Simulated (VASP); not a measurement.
A convergence study with VASP on ZnS (space group F-43m): one setting is varied, all else stays as given below, so the limit is that of these other settings.

```
CELL_PARAMETERS angstrom
      0.00000     2.71853     2.71853
      2.71853     0.00000     2.71853
      2.71853     2.71853     0.00000
ATOMIC_POSITIONS crystal
  Zn 0.00000 0.00000 0.00000
  S  0.25000 0.25000 0.25000
```

Computed with PBE GGA, VASP's PBE PAW potentials (set 64) (plane waves; VASP). The tightest run used: 450 eV cut-off, 8×8×8 Γ-centred mesh, Gaussian smearing of 0.010 eV, potentials Zn S. The Γ modes are without LO–TO splitting, so the highest one listed is the transverse optical mode; the longitudinal one lies higher.

Q: The settings run are ENCUT = 150; ENCUT = 180; ENCUT = 210; ENCUT = 255; ENCUT = 300; ENCUT = 360; ENCUT = 450. From which on does the highest Γ mode stay within 5 cm⁻¹ of the tightest run?

A: From ENCUT = 210 on: it is off by 0.2 there and by no more than 5 in any finer run, while ENCUT = 180 is off by 14.6.
```tsv
setting	mean ε∞	highest Γ mode (cm⁻¹)	plane waves	difference judged (cm⁻¹)
ENCUT = 150	6.30	264.3	176	2.2
ENCUT = 180	5.96	276.7	229	14.6
ENCUT = 210	5.95	262.4	290	0.2
ENCUT = 255	6.01	262.4	388	0.3
ENCUT = 300	6.02	260.6	489	1.6
ENCUT = 360	6.02	261.0	636	1.1
ENCUT = 450	6.02	262.1	893	0.0
```

Left out are rungs that failed or repeat a setting and relaxations that didn't move; long series are thinned to 24 rows.

The structure is a typed ZnS crystal (space group no. 216). The cell was not relaxed at this level.
